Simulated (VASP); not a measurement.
Data:

```xyz
6
Lattice="7.0362 0.0000 0.0000 0.0000 7.0362 0.0000 0.0000 0.0000 3.5023" Properties=species:S:1:pos:R:3 pbc="T T T"
Sm     0.0000     0.0000     0.0000
Sm     3.5181     3.5181     1.7511
Cl     1.9644     1.9644     0.0000
Cl     5.0718     5.0718     0.0000
Cl     1.5537     5.4825     1.7511
Cl     5.4825     1.5537     1.7511
```

These are PBEsol GGA, VASP's PBE PAW potentials (set 64) (plane waves; VASP) values and carry that method's errors. Numerical set-up: 300 eV cut-off, 3×3×6 Γ-centred mesh, Fermi-Dirac smearing of 0.14 eV, potentials Sm Cl.

At this cut-off the stress carries a Pulay error, which pulls relaxed volumes low. The run has a spin-polarised start. It ended ferromagnetic. Other spin orders were not tried in this run. No Hubbard U was used, and the run came out metallic, with partly filled Sm 4f levels at the Fermi level; the forces and stress belong to that state.

Give the force on each atom (eV/Å).

| atom | Fx | Fy | Fz |
|---|---|---|---|
| Sm1 | 0.000 | 0.000 | 0.000 |
| Sm2 | 0.000 | 0.000 | 0.000 |
| Cl3 | 0.157 | 0.157 | 0.000 |
| Cl4 | -0.157 | -0.157 | 0.000 |
| Cl5 | -0.157 | 0.157 | 0.000 |
| Cl6 | 0.157 | -0.157 | 0.000 |

Give the stress tensor in GPa (positive for a compressed cell).

```
-1.21   0.00   0.00
 0.00  -1.21   0.00
 0.00   0.00   4.02
```
The pressure is its mean diagonal, 0.53 GPa.

The structure is a hypothetical rutile-type cell from a computed database's SmCl2 entry; real SmCl2 has the PbCl2-type structure. The cell was not relaxed at this level.
